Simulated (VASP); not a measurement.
Method: PBE GGA, VASP's PBE PAW potentials (set 64) (plane waves; VASP).

VASP ran on this input.

**INCAR**
```
SYSTEM = ZnS
PREC = Accurate
ENCUT = 500
EDIFF = 1E-6
NELM = 100
ALGO = Normal
LREAL = .FALSE.
LASPH = .TRUE.
ISMEAR = 0
SIGMA = 0.05
GGA = PE
LMAXMIX = 4
LWAVE = .FALSE.
LCHARG = .FALSE.
IBRION = 2
ISIF = 3
NSW = 40
EDIFFG = -0.02
PSTRESS = 100
```

File KPOINTS:
```
Automatic
0
Gamma
  7 7 4
```

### POSCAR
```
ZnS
1.0
  1.8531757977  -3.2097945896   0.0000000000
  1.8531757977   3.2097945896   0.0000000000
  0.0000000000   0.0000000000   6.0828586045
Zn S
2 2
Cartesian
  1.8531757977  -1.0699336697   3.0440458104
  1.8531757977   1.0699336697   0.0026165082
  1.8531757977  -1.0699336697   5.3198847708
  1.8531757977   1.0699336697   2.2784554685
```

POTCAR, in this order: Zn S (PBE.64 set). Program: vasp_std.

Q: Estimate the energy per atom (σ→0), without the pressure–volume term.

A: 
```yaml
energy per atom (σ→0): -3361 meV/atom
```

OSZICAR:
```
...
DAV:   5    -0.134428859468E+02    0.62383E-05   -0.94883E-06  1564   0.830E-02    0.112E-02
DAV:   6    -0.134428865824E+02   -0.63556E-06   -0.87305E-06  1116   0.293E-02
   2 F= -.89365825E+01 E0= -.89365825E+01  d E =-.129319E-03
       N       E                     dE             d eps       ncg     rms          rms(c)
DAV:   1    -0.134434371476E+02   -0.55120E-03   -0.11560E-04  1232   0.176E-01    0.199E-02
DAV:   2    -0.134434322431E+02    0.49045E-05   -0.25701E-05  1218   0.120E-01    0.821E-03
DAV:   3    -0.134434314071E+02    0.83599E-06   -0.14945E-06   606   0.103E-02
   3 F= -.89365829E+01 E0= -.89365829E+01  d E =-.129770E-03
```

The compound is ZnS in the wurtzite structure, the high-temperature form. This run relaxes it under an external pressure of 10 GPa, from a cell already close to relaxed at that pressure. The F and E0 on the log's summary lines are therefore enthalpies, with the pressure–volume term included; the DAV lines give the energy without it. Symmetry was kept, so distortions that lower it aren't found.
